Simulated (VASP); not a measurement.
# Band edges against the vacuum: SiC(110), part 2 of 4

Aim: ionisation energy and electron affinity of SiC(110), from a slab and a bulk run lined up through core potentials. The crystal is strained by +1 % in the plane, against this functional's own lattice.

VASP 6.6.1, plane waves and PAW; the level of theory is named at each step.

So far, gap on the k-mesh (eV): step 3 (band edges of the bulk) 1.41.

## Step 4: Relax the strained bulk along the normal

This step: PBE; plane waves and PAW (Si, C); invented cell (VASP 6.6.1).

System of this step: SiC. The structure is orthorhombic, space group Imm2 (No. 44). The conventional cell has a = 3.097 Å, b = 3.128 Å, c = 4.423 Å, α = 90.00°, β = 90.00°, γ = 90.00°. Nearest to Si lie 4 C at 1.90 to 1.92 Å. C has 4 Si at 1.90 to 1.92 Å nearest. Farther neighbours are not listed.

With the plane strained, the crystal finds a new spacing along the normal.

Input file INCAR:

```
SYSTEM = SiC
PREC = Accurate
ENCUT = 570
EDIFF = 1E-06
NELM = 120
ISMEAR = 0
SIGMA = 0.03
LREAL = .FALSE.
ALGO = Normal
GGA = PE
NBANDS = 14
LORBIT = 11
LWAVE = .FALSE.
LCHARG = .FALSE.
KPAR = 4
IBRION = 2
NSW = 30
ISIF = 3
EDIFFG = -0.01
POTIM = 0.4
LATTICE_CONSTRAINTS = .FALSE. .FALSE. .TRUE.
```

Input file POSCAR:

```
SiC
1.0
    3.1277052168      0.0000000000      0.0000000000
    0.0000000000      4.4232431367      0.0000000000
    0.0000000000      0.0000000000      3.0967378384
Si C
2 2
Direct
    0.0000000000      0.0000000000      0.0000000000
    0.5000000000      0.5000000000      0.5000000000
    0.0000000000      0.7500000000      0.5000000000
    0.5000000000      0.2500000000      0.0000000000
```

Input file KPOINTS:

```
Automatic mesh
0
Gamma
9 6 9
0 0 0
```

Potentials, in the order of the species: Si and C (PBE family, release 64).

Run with:

```sh
$ mpirun -np 4 vasp_std
```

What it wrote:

```text
[banner, memory and clock lines left out]
running    4 mpi-ranks, on    1 nodes
 distrk:  each k-point on    1 cores,    4 groups
 distr:  one band on    1 cores,    1 groups

 POSCAR found type information on POSCAR SiC
 POSCAR found :  2 types and       4 ions
 LDA part: xc-table for (Slater+PW92), standard interpolation
 POSCAR, INCAR and KPOINTS ok, starting setup
 FFT: planning ... GRIDC
 FFT: planning ... GRID_SOFT
 FFT: planning ... GRID
 WAVECAR not read
 entering main loop
       N       E                     dE             d eps       ncg     rms          rms(c)
DAV:   1     0.319940174406E+02    0.31994E+02   -0.75563E+03  2800   0.107E+03
DAV:   2    -0.305363549881E+02   -0.62530E+02   -0.57269E+02  3944   0.175E+02
DAV:   3    -0.335992522635E+02   -0.30629E+01   -0.30455E+01  3820   0.362E+01
DAV:   4    -0.336295363420E+02   -0.30284E-01   -0.30277E-01  3196   0.436E+00
DAV:   5    -0.336299531199E+02   -0.41678E-03   -0.41671E-03  3838   0.481E-01    0.120E+01
DAV:   6    -0.301788848147E+02    0.34511E+01   -0.85824E+00  3550   0.176E+01    0.533E+00
DAV:   7    -0.301243276766E+02    0.54557E-01   -0.97280E-01  3628   0.600E+00    0.239E+00
DAV:   8    -0.301090412524E+02    0.15286E-01   -0.49273E-02  3244   0.151E+00    0.542E-01
DAV:   9    -0.301078576527E+02    0.11836E-02   -0.72078E-03  3604   0.588E-01    0.128E-01
DAV:  10    -0.301081096894E+02   -0.25204E-03   -0.88475E-04  3508   0.192E-01    0.592E-02
DAV:  11    -0.301081268177E+02   -0.17128E-04   -0.12484E-04  3490   0.802E-02    0.142E-02
DAV:  12    -0.301081280927E+02   -0.12750E-05   -0.60045E-06  3406   0.175E-02    0.409E-03
DAV:  13    -0.301081285044E+02   -0.41172E-06   -0.19662E-07  2132   0.343E-03
   1 F= -.30108129E+02 E0= -.30108129E+02  d E =-.301081E+02
 curvature:   0.00 expect dE= 0.000E+00 dE for cont linesearch  0.000E+00
 trial: gam= 0.00000 g(F)=  0.655E-03 g(S)=  0.976E-03 ort = 0.000E+00 (trialstep = 0.100E+01)
 search vector abs. value=  0.163E-02
 bond charge predicted
       N       E                     dE             d eps       ncg     rms          rms(c)
DAV:   1    -0.301091588206E+02   -0.10307E-02   -0.38909E-02  3076   0.158E+00    0.103E-01
DAV:   2    -0.301089718425E+02    0.18698E-03   -0.45081E-04  3718   0.153E-01    0.550E-02
DAV:   3    -0.301088982977E+02    0.73545E-04   -0.14495E-04  3388   0.808E-02    0.107E-02
DAV:   4    -0.301088959813E+02    0.23164E-05   -0.14428E-05  3514   0.257E-02    0.497E-03
DAV:   5    -0.301088960648E+02   -0.83498E-07   -0.73544E-07  1994   0.640E-03
   2 F= -.30108896E+02 E0= -.30108896E+02  d E =-.767560E-03
 trial-energy change:   -0.000768  1 .order   -0.000761   -0.001631    0.000109
 step:   0.9385(harm=  0.9371)  dis= 0.00236  next Energy=   -30.108899 (dE=-0.771E-03)
 reached required accuracy - stopping structural energy minimisation
```

It took 33 s on 4 MPI ranks of AMD EPYC 7R43, shared host; peak memory 0.61 GiB; 1.7 min of CPU time.

OUTCAR, selected parts (step 4):

```text
  LATTYP: Found a simple orthorhombic cell.
 ALAT       =     3.0967378384
 B/A-ratio  =     1.0100000000
 C/A-ratio  =     1.4283556980

 Subroutine GETGRP returns: Found  4 space group operations
 (whereof  4 operations were pure point group operations)

The static configuration has the point symmetry C_2v.

 Found    100 irreducible k-points:

   k-points           NKPTS =    100   k-points in BZ     NKDIM =    100   number of bands    NBANDS=     14

   dimension x,y,z NGX =    24 NGY =   36 NGZ =   24
   dimension x,y,z NGXF=    48 NGYF=   72 NGZF=   48

   ENCUT  =  570.0 eV  41.89 Ry    6.47 a.u.   6.09  8.61  6.03*2*pi/ulx,y,z

   NELECT =      16.0000    total number of electrons

 E-fermi :   7.9977

 k-point     1 :       0.0000    0.0000    0.0000
  band No.  band energies     occupation
    ...
      4       4.5682      2.00000
      5       4.7906      2.00000
      6       7.7121      2.00000
      7       7.7258      2.00000
      8       7.8327      2.00000
      9       9.1726      0.00000
     10      12.0549      0.00000
     11      13.5890      0.00000
     12      14.7079      0.00000
     13      14.8937      0.00000
    ...

 k-point     2 :       0.1111    0.0000    0.0000
  band No.  band energies     occupation
    ...
      4       3.7493      2.00000
      5       4.9058      2.00000
      6       6.9669      2.00000
      7       7.3992      2.00000
      8       7.8139      2.00000
      9       9.8319      0.00000
     10      12.7498      0.00000
     11      14.0516      0.00000
     12      14.6813      0.00000
     13      15.0754      0.00000
    ...

  Total       -1.6038162     -1.2499592      0.0263932      0.0000000      0.0000000      0.0000000
  in kB      -60.1629387    -46.8889248      0.9900703      0.0000000      0.0000000      0.0000000
  external PRESSURE =     -35.3539311 kB  Pullay stress =       0.0000000 kB

  energy-cutoff  :      570.00
  volume of cell :       42.71
      direct lattice vectors                 reciprocal lattice vectors
     3.127705217  0.000000000  0.000000000     0.319723225  0.000000000  0.000000000
     0.000000000  4.423243137  0.000000000     0.000000000  0.226078461  0.000000000
     0.000000000  0.000000000  3.087233731     0.000000000  0.000000000  0.323914574

 POSITION                                       TOTAL-FORCE (eV/Angst)
 -----------------------------------------------------------------------------------
      3.12771      0.00251      0.00000         0.000000     -0.002829     -0.000000
      1.56385      2.21414      1.54362         0.000000     -0.002829     -0.000000
      3.12771      3.31492      1.54362        -0.000000      0.002829      0.000000
      1.56385      1.10330      3.08723        -0.000000      0.002829      0.000000
 -----------------------------------------------------------------------------------
    total drift:                                0.000000      0.000080      0.000000

  FREE ENERGIE OF THE ION-ELECTRON SYSTEM (eV)
  ---------------------------------------------------
  free  energy   TOTEN  =       -30.1088960648 eV

  energy  without entropy=      -30.1088960648  energy(sigma->0) =      -30.10889606

 total charge
# of ion       s       p       d       tot
------------------------------------------
    1        0.705   0.949   0.000   1.654
    2        0.705   0.949   0.000   1.654
    3        0.833   1.680   0.000   2.512
    4        0.833   1.680   0.000   2.512
--------------------------------------------------
tot          3.076   5.256   0.000   8.332

[... 1 part as in an earlier step ...]

[... 7 further parts left out ...]
```

The run keeps the 4 symmetry operations of its start, so it cannot find a distortion of lower symmetry.

The steps of the relaxation:

| step | energy less that of the first step (eV) | largest force (eV/Å) | pressure (GPa) | volume (Å³) |
| --- | --- | --- | --- | --- |
| 1 | 0.0000 | 0.0651 | -4.13 | 42.84 |
| 2 | -0.0008 | 0.0028 | -3.54 | 42.71 |

| cell as run | before | after | change |
| --- | --- | --- | --- |
| a (Å) | 3.128 | 3.128 | +0.0 % |
| b (Å) | 4.423 | 4.423 | +0.0 % |
| c (Å) | 3.097 | 3.087 | -0.3 % |
| volume (Å³/atom) | 10.71 | 10.68 | -0.3 % |

Final coordinates:

```xyz
4
Lattice="3.1277 0.0000 0.0000 0.0000 4.4232 0.0000 0.0000 0.0000 3.0872" Properties=species:S:1:pos:R:3 pbc="T T T"
Si    0.0000    0.0025    0.0000
Si    1.5639    2.2141    1.5436
C     0.0000    3.3149    1.5436
C     1.5639    1.1033    0.0000
```

This step gave:

```
electronic cycles   : 18
electrons           : 16
free energy (TOTEN) : -30.11 eV
Fermi energy        : 7.998 eV
gap on the k-mesh   : 1.340 eV
```

The run ended after 2 ionic steps, 0.001 eV below its first step, once forces and stress met EDIFFG = -0.01.

No direct gap is given, since this cell folds other wave vectors onto the zone centre.

## Step 5: Band edges of the strained bulk

The strained bulk gives the band edges and core potentials for the line-up.

Input file INCAR:

```
SYSTEM = SiC
PREC = Normal
ENCUT = 440
EDIFF = 1E-06
NELM = 120
ISMEAR = 0
SIGMA = 0.03
LREAL = .FALSE.
ALGO = Normal
GGA = PE
NBANDS = 14
LORBIT = 11
LWAVE = .FALSE.
LCHARG = .FALSE.
KPAR = 4
```

Input file POSCAR:

```
SiC
1.0
    3.1277052168      0.0000000000      0.0000000000
    0.0000000000      4.4232431367      0.0000000000
    0.0000000000      0.0000000000      3.0872337306
Si C
2 2
Direct
    0.0000000000      0.0005682569      0.0000000000
    0.5000000000      0.5005682569      0.5000000000
    0.0000000000      0.7494317431      0.5000000000
    0.5000000000      0.2494317431      0.0000000000
```

Input file KPOINTS:

```
Automatic mesh
0
Gamma
14 10 14
0 0 0
```

Run with:

```sh
$ mpirun -np 4 vasp_std
```

What it wrote:

```text
[... set-up lines as in an earlier step ...]
 entering main loop
       N       E                     dE             d eps       ncg     rms          rms(c)
DAV:   1     0.232230242803E+02    0.23223E+02   -0.64533E+03 10760   0.862E+02
DAV:   2    -0.310511443759E+02   -0.54274E+02   -0.49682E+02 14944   0.158E+02
DAV:   3    -0.336195134449E+02   -0.25684E+01   -0.25568E+01 14652   0.328E+01
DAV:   4    -0.336437981857E+02   -0.24285E-01   -0.24279E-01 12240   0.380E+00
DAV:   5    -0.336441418273E+02   -0.34364E-03   -0.34359E-03 14652   0.419E-01    0.120E+01
DAV:   6    -0.301882099207E+02    0.34559E+01   -0.85531E+00 13782   0.175E+01    0.538E+00
DAV:   7    -0.301300378821E+02    0.58172E-01   -0.96704E-01 13926   0.596E+00    0.243E+00
DAV:   8    -0.301148016365E+02    0.15236E-01   -0.48729E-02 12528   0.148E+00    0.545E-01
DAV:   9    -0.301135055621E+02    0.12961E-02   -0.74218E-03 14016   0.591E-01    0.130E-01
DAV:  10    -0.301137580800E+02   -0.25252E-03   -0.85515E-04 13632   0.189E-01    0.589E-02
DAV:  11    -0.301137774277E+02   -0.19348E-04   -0.11239E-04 13638   0.776E-02    0.143E-02
DAV:  12    -0.301137787162E+02   -0.12885E-05   -0.53368E-06 12852   0.166E-02    0.406E-03
DAV:  13    -0.301137791172E+02   -0.40099E-06   -0.20635E-07  8298   0.342E-03
   1 F= -.30113779E+02 E0= -.30113779E+02  d E =-.286277E-11
```

Wall time 28 s (4 MPI ranks); peak memory 0.85 GiB.

Parts of OUTCAR (step 5):

```text
   k-points           NKPTS =    384   k-points in BZ     NKDIM =    384   number of bands    NBANDS=     14

   ENCUT  =  440.0 eV  32.34 Ry    5.69 a.u.   5.35  7.57  5.28*2*pi/ulx,y,z

   NELECT =      16.0000    total number of electrons

 E-fermi :   7.9504

 k-point     1 :       0.0000    0.0000    0.0000
  band No.  band energies     occupation
    ...
      4       4.5677      2.00000
      5       4.7900      2.00000
      6       7.7121      2.00000
      7       7.7261      2.00000
      8       7.8334      2.00000
      9       9.1726      0.00000
     10      12.0550      0.00000
     11      13.5880      0.00000
     12      14.7080      0.00000
     13      14.8939      0.00000
    ...

  Total       -1.6512173     -1.3002966     -0.0252325      0.0000000      0.0000000      0.0000000
  in kB      -61.9410657    -48.7771992     -0.9465313      0.0000000      0.0000000      0.0000000
  external PRESSURE =     -37.2215987 kB  Pullay stress =       0.0000000 kB

 POSITION                                       TOTAL-FORCE (eV/Angst)
 -----------------------------------------------------------------------------------
      0.00000      0.00251      0.00000         0.000000     -0.002739      0.000000
      1.56385      2.21414      1.54362         0.000000     -0.002739      0.000000
      0.00000      3.31492      1.54362         0.000000      0.002739      0.000000
      1.56385      1.10330      0.00000        -0.000000      0.002739      0.000000
 -----------------------------------------------------------------------------------
    total drift:                                0.000000     -0.000160     -0.000000

  FREE ENERGIE OF THE ION-ELECTRON SYSTEM (eV)
  ---------------------------------------------------
  free  energy   TOTEN  =       -30.1137791172 eV

  energy  without entropy=      -30.1137791172  energy(sigma->0) =      -30.11377912

[... 1 part as in an earlier step ...]

[... 14 further parts left out ...]
```

This step gave:

```yaml
electronic_cycles: 13
fermi_energy: 7.950 eV
gap_on_the_k_mesh: 1.290 eV
```

No direct gap is given, since this cell folds other wave vectors onto the zone centre.

(Continued in part 3 of 4.)

[Lines on the potential files, build, host, timing and source positions are cut from VASP's logs without a mark.]

[Logs are printed without paths, hosts, clocks, repeated set-up lines and the standing remarks that a program may print on its own settings, such as how far it seeks lower states.]

[Hosts, paths, dates, database ids (printed as entryN), source tags and the programs' standing remarks are cut or masked in the printed files.]

[Runs that stopped without an error message from VASP are left out.]

[In band tables of VASP the shares of atoms and orbitals are scaled to a sum of 1 inside the atoms' spheres.]
